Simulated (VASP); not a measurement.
Input:

```
CELL_PARAMETERS angstrom
      2.88000     0.00000     0.00000
      0.00000     2.88000     0.00000
      0.00000     0.00000     2.88000
ATOMIC_POSITIONS crystal
  Cr 0.00000 0.00000 0.00000
  Cr 0.50000 0.50000 0.50000
```
Starting moments (μB, in the order of the record's atoms Cr Cr): 1.5 -1.5.

All values below come from PBEsol GGA, VASP's PBE PAW potentials (set 64) (plane waves; VASP). Settings: 400 eV cut-off, 11×11×11 Γ-centred mesh, first-order Methfessel-Paxton smearing of 0.10 eV, potentials Cr_pv.

Energy and stress use the plane-wave basis of the starting cell.

Question: The ions, cell shape and volume are relaxed. What does this cell relax into?

Answer: 
```
CELL_PARAMETERS angstrom
      2.80794     0.00000     0.00000
      0.00000     2.80794     0.00000
      0.00000     0.00000     2.80794
ATOMIC_POSITIONS crystal
  Cr 0.00000 0.00000 0.00000
  Cr 0.50000 0.50000 0.50000
```
Space group Im-3m (229), at a tolerance of 0.03 Å. The cell ends with 0.00 μB, on the sites 0.00 0.00 μB.

Question: How do energy and volume change from the first to the last step?

Answer: The energy (σ→0) changes by -38.4 meV/atom and the volume by -7.3 %, in 4 ionic steps.

| step | E(σ→0) (eV) | max force (eV/Å) | pressure (GPa) | volume (Å³) |
|---|---|---|---|---|
| 1 | -20.4263 | 0.000 | -14.24 | 23.89 |
| 2 | -20.3577 | 0.000 | 28.59 | 20.40 |
| 3 | -20.5024 | 0.000 | -1.95 | 22.27 |
| 4 | -20.5031 | 0.000 | 0.05 | 22.14 |

This is bcc Cr, started in antiferromagnetic order. The moments vanish during the relaxation, so the final cell and energy are those of a non-magnetic state. This run alone doesn't show whether an antiferromagnetic state lies lower: the moments may have been lost at the strongly compressed second step, and fresh moments on the final cell would test that. Symmetry was kept, so distortions that lower it aren't found.
